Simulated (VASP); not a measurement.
Sn (space group Fd-3m): the measured cell of entry 7222459 of the Crystallography Open Database is

```cif
data_Sn8
_chemical_formula_sum 'Sn8'
_space_group_name_H-M_alt 'Fd-3m :1'
_space_group_IT_number 227
_space_group_name_Hall 'F 4d 2 3 -1d'
_cell_length_a 6.46669
_cell_length_b 6.46669
_cell_length_c 6.46669
_cell_angle_alpha 90.000
_cell_angle_beta 90.000
_cell_angle_gamma 90.000
loop_
_atom_site_label
_atom_site_type_symbol
_atom_site_symmetry_multiplicity
_atom_site_Wyckoff_symbol
_atom_site_fract_x
_atom_site_fract_y
_atom_site_fract_z
_atom_site_occupancy
Sn1 Sn 8 b 0.50000 0.50000 0.50000 1
```
(The calculation used a cell of 2 atoms; values per cell refer to that cell.)

Calculation: r2SCAN+rVV10, VASP's PBE PAW potentials (set 64) (plane waves; VASP 6.6.1). Run with 400 eV cut-off, 11×11×11 Γ-centred mesh, tetrahedra with Blöchl corrections, potentials Sn_d.

The calculation is for a static lattice at zero pressure; the measurement, whose temperature isn't given here, holds thermal and zero-point expansion. The entry's conditions were not checked, so it may have been measured under pressure.

### Question
How far does the relaxed conventional cell lie from the measured one?

### Answer

|  | measured | computed | difference |
|---|---|---|---|
| a (Å) | 6.467 | 6.532 | +1.0 % |
| V (Å³/atom) | 33.80 | 34.84 | +3.1 % |

The structure comes from a measured Sn entry (Fd-3m) of the Crystallography Open Database, whose conditions weren't checked. It was relaxed first. Symmetry was kept, so distortions that lower it aren't found.
